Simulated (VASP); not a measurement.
Consider the following.

```xyz
2
Lattice="3.1423 0.0000 0.0000 0.0000 3.1423 0.0000 0.0000 0.0000 3.1423" Properties=species:S:1:pos:R:3 pbc="T T T"
Sc     1.5711     1.5711     1.5711
Co     0.0000     0.0000     0.0000
```

Computed with r2SCAN meta-GGA, VASP's PBE PAW potentials (set 64) (plane waves; VASP 6.6.1). Settings: 480 eV cut-off, 10×10×10 Γ-centred mesh, first-order Methfessel-Paxton smearing of 0.10 eV, potentials Sc_sv Co.

Energy and stress use the plane-wave basis of the starting cell. The run has a spin-polarised start.

Question: The ions, cell shape and volume at an external pressure of 15.0 GPa are relaxed. Which structure does the run end with?

Answer: 
```xyz
2
Lattice="3.0250 0.0000 0.0000 0.0000 3.0250 0.0000 0.0000 0.0000 3.0250" Properties=species:S:1:pos:R:3 pbc="T T T"
Sc     1.5125     1.5125     1.5125
Co     0.0000     0.0000     3.0250
```
Space group Pm-3m (221), at a tolerance of 0.03 Å. The cell ends with 0.31 μB, on the sites -0.36 0.89 μB.

Question: How do energy and volume change from the first to the last step?

Answer: The energy (σ→0) changes by +70.7 meV/atom and the volume by -10.8 %, in 6 ionic steps.

```json
[
 {"step": "1", "E(σ→0) (eV)": "-25.2135", "max force (eV/Å)": "0.000", "pressure (GPa)": "0.06", "volume (Å³)": "31.03"},
 {"step": "2", "E(σ→0) (eV)": "-24.6632", "max force (eV/Å)": "0.000", "pressure (GPa)": "34.82", "volume (Å³)": "24.97"},
 {"step": "3", "E(σ→0) (eV)": "-25.0759", "max force (eV/Å)": "0.000", "pressure (GPa)": "14.76", "volume (Å³)": "27.72"},
 {"step": "4", "E(σ→0) (eV)": "-25.0700", "max force (eV/Å)": "0.000", "pressure (GPa)": "15.22", "volume (Å³)": "27.66"},
 {"step": "5", "E(σ→0) (eV)": "-25.0763", "max force (eV/Å)": "0.000", "pressure (GPa)": "14.74", "volume (Å³)": "27.73"},
 {"step": "6", "E(σ→0) (eV)": "-25.0721", "max force (eV/Å)": "0.000", "pressure (GPa)": "15.06", "volume (Å³)": "27.68"}
]
```

The structure comes from a computed database's ScCo entry (Pm-3m); how it stands against other phases isn't given here. This run relaxes it under an external pressure of 15 GPa. Symmetry was kept, so distortions that lower it aren't found.
